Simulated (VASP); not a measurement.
Entries from a set of simulations; values are calculated unless marked as measured.

```json
{"subject": "2 units of BaHfO3 (001), HfO2 faces on Al(100): relaxation and electronic structure", "lattice_ang": [[4.17, 0.0, 0.0], [0.0, 4.17, 0.0], [0.0, 0.0, 34.2747]], "atoms": [["Al", 0.0, 0.5, 0.2606], ["Al", 0.5, 0.0, 0.2619], ["Al", 0.0, 0.0, 0.3196], ["Al", 0.5, 0.5, 0.3196], ["Al", 0.0, 0.5, 0.3782], ["Al", 0.5, 0.0, 0.3771], ["Al", 0.0, 0.0, 0.4366], ["Al", 0.5, 0.5, 0.4366], ["Hf", 0.5, 0.0, 0.4956], ["Hf", 0.5, 0.0, 0.6157], ["Hf", 0.5, 0.0, 0.734], ["O", 0.0, 0.0, 0.4959], ["O", 0.5, 0.5, 0.4959], ["O", 0.5, 0.0, 0.5558], ["O", 0.0, 0.0, 0.6159], ["O", 0.5, 0.5, 0.6159], ["O", 0.5, 0.0, 0.6769], ["O", 0.0, 0.0, 0.7355], ["O", 0.5, 0.5, 0.7355], ["Ba", 0.0, 0.5, 0.556], ["Ba", 0.0, 0.5, 0.6795]], "method": "PBEsol; plane waves and PAW (Al, Hf, O, Ba_sv) (and 1 further level or step)", "program": "VASP 6.6.1", "settings_of_one_run": "PAW datasets (Al, Hf, O, Ba_sv), PAW release PBE 64, 8×8×1 k-mesh, ENCUT 400 eV, ISMEAR -1, SIGMA 0.1 eV", "notes": "Values taken over the cell’s volume include its vacuum. Spin-orbit coupling is left out, which matters for the heavy elements here. The cell in the plane was kept as given and was not relaxed here.", "results": {"work_function_of_the_clean_slab": "2.56 eV", "polarisability_per_area_of_the_slab_or_monolayer": "1.40 Å"}}
```

Measured cost of this study's runs, whether or not they are used above (VASP, PBEsol, Ba2Hf3Al8O8, 21 atoms, k-mesh 8×8×1), all on 4 MPI ranks of Intel Xeon 6975P-C (Granite Rapids), shared host:

| run | cutoff | runs | wall time |
| --- | --- | --- | --- |
| relaxation of atoms | 400 eV | 1 | 13 min |
| SCF and DOS | 400 eV | 1 | 3.2 min |
| SCF | 400 eV | 2 | 2.3 min each |
| SCF | 700 eV | 1 | 6.8 min |

[Lines on the potential files, build, host, timing and source positions are cut from VASP's logs without a mark.]

[Logs are printed without paths, hosts, clocks, repeated set-up lines and the standing remarks that a program may print on its own settings, such as how far it seeks lower states.]

[Hosts, paths, dates, database ids (printed as entryN), source tags and the programs' standing remarks are cut or masked in the printed files.]

[Runs that stopped without an error message from VASP are left out.]

[In band tables of VASP the shares of atoms and orbitals are scaled to a sum of 1 inside the atoms' spheres.]
